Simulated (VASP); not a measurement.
VASP runs on MgSe (space group P6_3mc) share one base input (PBE GGA, plane waves, VASP's PBE PAW potentials (set 64)) and change the settings named in each case.

### POSCAR
```
MgSe
1
    4.2214700000     0.0000000000     0.0000000000
   -2.1107350000     3.6559000000     0.0000000000
    0.0000000000     0.0000000000     6.8167200000
Mg Se
2 2
Direct
  0.6666670000   0.3333330000   0.4983100000
  0.3333330000   0.6666670000   0.9983100000
  0.6666670000   0.3333330000   0.8766900000
  0.3333330000   0.6666670000   0.3766900000
```

INCAR:
```
SYSTEM = MgSe
PREC = Accurate
ENCUT = 550
EDIFF = 1E-7
NELM = 100
ALGO = Normal
LREAL = .FALSE.
LASPH = .TRUE.
ISMEAR = 0
SIGMA = 0.05
GGA = PE
LMAXMIX = 4
LWAVE = .FALSE.
LCHARG = .FALSE.
ISIF = 2
```

### KPOINTS
```
Automatic mesh
0
Gamma
5 5 3
0 0 0
```

POTCAR, in this order: Mg Se (PBE.64 set). Program: vasp_std.

```csv
change,electronic steps
base run,15
"LOPTICS = .TRUE., NBANDS = 9, NEDOS = 601",14
"LOPTICS = .TRUE., NBANDS = 10, NEDOS = 601",14
"LOPTICS = .TRUE., NBANDS = 12, NEDOS = 601",15
"LOPTICS = .TRUE., NBANDS = 16, NEDOS = 601",15
"LOPTICS = .TRUE., NBANDS = 24, NEDOS = 601",14
"LOPTICS = .TRUE., NBANDS = 40, NEDOS = 601",14
"LOPTICS = .TRUE., NBANDS = 72, NEDOS = 601",13
"LOPTICS = .TRUE., NBANDS = 136, NEDOS = 601",13
```

The structure comes from a computed database's MgSe entry (P6_3mc); how it stands against other phases isn't given here. The cell was not relaxed at this level.
